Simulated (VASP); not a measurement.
Na$_{2}$S (antifluorite), at 0.96 of the tabulated volume:

```yaml
crystal:
  lattice:
    - [0.00000, 3.22580, 3.22580]
    - [3.22580, 0.00000, 3.22580]
    - [3.22580, 3.22580, 0.00000]
  atoms:
    - { symbol: Na, position: [0.25000, 0.25000, 0.25000] }
    - { symbol: Na, position: [0.75000, 0.75000, 0.75000] }
    - { symbol: S, position: [0.00000, 0.00000, 0.00000] }
```

The lowest empty band near Γ, direction [100], from mBJ (TB09) with spin-orbit coupling in VASP (PAW); its two spin partners are averaged. The gap over the points computed is 5.01 eV, and the next band on that side lies 4.48 eV away at the edge.

Settings: 400 eV cut-off, 7×7×7 Γ-centred mesh, Gaussian smearing of 0.050 eV, potentials Na_pv S.

```
distance from the edge in k (1/Å)  distance in energy (meV)
---------------------------------  ------------------------
0.025                                                   5.5
0.035                                                  10.7
0.050                                                  21.7
0.070                                                  42.3
```

Q: Fit E(1 + αE) = ħ²k²/2m* (ħ²/2m0 = 3.810 eV Å²) and predict the row at 0.095 1/Å.

A: The rows don't resolve α, so a parabola serves: the electron mass is m* = 0.441 m0, and so 78.1 meV. The run gave 77.4 meV, -0.7 meV from the fit.

Left out are points under 3 meV from the edge, since the levels carry 0.1 meV, and points farther than half the way to the next band.

The compound is Na2S in the antifluorite structure. The cell was not relaxed at this level.
